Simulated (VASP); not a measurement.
Output of a VASP run:

### OSZICAR
```
       N       E                     dE             d eps       ncg     rms          rms(c)
DAV:   1     0.290146878482E+03    0.29015E+03   -0.16616E+04   789   0.199E+03
DAV:   2     0.164298750228E+02   -0.27372E+03   -0.26979E+03   839   0.450E+02
DAV:   3    -0.150590108825E+02   -0.31489E+02   -0.31218E+02   985   0.147E+02
DAV:   4    -0.165623495831E+02   -0.15033E+01   -0.15025E+01  1321   0.290E+01
DAV:   5    -0.165865055671E+02   -0.24156E-01   -0.24155E-01   994   0.295E+00    0.586E+00
DAV:   6    -0.161713866061E+02    0.41512E+00   -0.54672E-01  1152   0.848E+00    0.325E+00
DAV:   7    -0.160720625793E+02    0.99324E-01   -0.70463E-01  1000   0.480E+00    0.684E-01
DAV:   8    -0.160718885178E+02    0.17406E-03   -0.94448E-02   937   0.233E+00    0.368E-01
DAV:   9    -0.160718597466E+02    0.28771E-04   -0.83131E-03  1259   0.576E-01    0.856E-02
DAV:  10    -0.160718693706E+02   -0.96240E-05   -0.47773E-04   982   0.174E-01    0.284E-02
DAV:  11    -0.160718772730E+02   -0.79024E-05   -0.55349E-05  1041   0.415E-02    0.111E-02
DAV:  12    -0.160718775643E+02   -0.29126E-06   -0.82941E-06   953   0.237E-02
   1 F= -.16071878E+02 E0= -.16071877E+02  d E =-.160719E+02
       N       E                     dE             d eps       ncg     rms          rms(c)
DAV:   1    -0.160738637717E+02   -0.19865E-02   -0.42399E-02  1006   0.269E+00    0.246E-01
DAV:   2    -0.160723654881E+02    0.14983E-02   -0.39131E-03  1021   0.935E-01    0.111E-01
DAV:   3    -0.160719726054E+02    0.39288E-03   -0.10291E-03  1085   0.392E-01    0.222E-02
DAV:   4    -0.160719585517E+02    0.14054E-04   -0.11348E-04  1233   0.993E-02    0.130E-02
DAV:   5    -0.160719554127E+02    0.31390E-05   -0.58634E-06   967   0.233E-02    0.532E-03
DAV:   6    -0.160719545480E+02    0.86477E-06   -0.18918E-06   650   0.175E-02
   2 F= -.16071955E+02 E0= -.16071955E+02  d E =-.769837E-04
```

**OUTCAR**
```
------------------------ aborting loop because EDIFF is reached ----------------------------------------
  FORCE on cell =-STRESS in cart. coord.  units (eV):
  Direction    XX          YY          ZZ          XY          YZ          ZX
  --------------------------------------------------------------------------------------
  Total        0.0083392      0.0083392      0.0323366      0.0000000     -0.0000000      0.0000000
  in kB        0.1491172      0.1491172      0.5782255      0.0000000     -0.0000000      0.0000000
  external PRESSURE =       0.2921533 kB  Pullay stress =       0.0000000 kB
  volume of cell :       89.60
      direct lattice vectors                 reciprocal lattice vectors
     4.500646311 -0.000000000  0.000000000     0.222190310  0.128281621 -0.000000000
    -2.250323155  3.897674471  0.000000000     0.000000000  0.256563242 -0.000000000
     0.000000000  0.000000000  5.107726897     0.000000000  0.000000000  0.195781807
  FREE ENERGIE OF THE ION-ELECTRON SYSTEM (eV)
  ---------------------------------------------------
  free  energy   TOTEN  =       -16.0719545480 eV

  energy  without entropy=      -16.0719544921  energy(sigma->0) =      -16.07195452

 reached required accuracy - stopping structural energy minimisation
```
(Selected blocks of OUTCAR.)

### POSCAR
```
BaGaSnH
1
    4.5052173269     0.0000000000    -0.0000000000
   -2.2526086634     3.9016330881     0.0000000000
    0.0000000000    -0.0000000000     5.1091074781
Ba Ga Sn H
1 1 1 1
Direct
  0.3333330000   0.6666670000   0.9988917250
  0.0000000000   0.0000000000   0.4190065644
  0.6666670000   0.3333330000   0.5418473797
  0.0000000000   0.0000000000   0.0839543308
```

Q: Write an INCAR and KPOINTS that could have produced this output.

A: Several could match; the one computed here: the input of the run itself, LDA (Ceperley-Alder, Perdew-Zunger), plane waves, VASP's LDA PAW potentials (set 64).

**KPOINTS**
```
Automatic mesh
0
Gamma
5 5 4
0 0 0
```

INCAR:
```
IBRION=2   # conjugate gradients
NELM=100   # most electronic steps
ALGO=Normal   # blocked Davidson
SYSTEM=BaGaSnH
LWAVE=.FALSE.
PREC=Accurate
ENCUT=400
LMAXMIX=4   # l cut-off of mixed one-centre charges
ISMEAR=0   # Gaussian
LASPH=.TRUE.
EDIFFG=-0.02   # ionic stop
EDIFF=1E-6
NSW=60   # most ionic steps
LCHARG=.FALSE.
SIGMA=0.05
LREAL=.FALSE.   # projection in real space or not
ISIF=3
```

POTCAR, in this order: Ba_sv Ga_d Sn_d H (LDA.64 set). Program: vasp_std.

The structure comes from a computed database's BaGaSnH entry (P3m1); how it stands against other phases isn't given here. This run relaxes it. Symmetry was kept, so distortions that lower it aren't found. The start is the result of an earlier pass.
